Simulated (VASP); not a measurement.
Input:

```xyz
3
Lattice="0.0000 2.7174 2.7174 2.7174 0.0000 2.7174 2.7174 2.7174 0.0000" Properties=species:S:1:pos:R:3 pbc="T T T"
Ce     0.0000     0.0000     0.0000
O      1.3587     1.3587     1.3587
O      4.0761     4.0761     4.0761
```

Level of theory: r2SCAN meta-GGA with spin-orbit coupling, VASP's PBE PAW potentials (set 64) (plane waves; VASP). Settings: 520 eV cut-off, 6×6×6 Γ-centred mesh, Gaussian smearing of 0.050 eV, potentials Ce O.

Question: The job: CeO2 (fluorite), 3 atoms, r2SCAN+SOC, static run plus bands along a high-symmetry path (Γ–X–U, K–Γ–L–W–X), 520 eV, 6×6×6 Γ-centred mesh. Roughly how much core time does it take on a busy server core?

Answer: About 30 core-minutes (one run on a shared machine, a rough figure). It had 16 irreducible k-points on the mesh, besides those of the band path, 32 bands, up to 2212 plane-wave coefficients per band (both spinor components) and 21 electronic steps.

The compound is CeO2 in the fluorite structure. It was relaxed first.
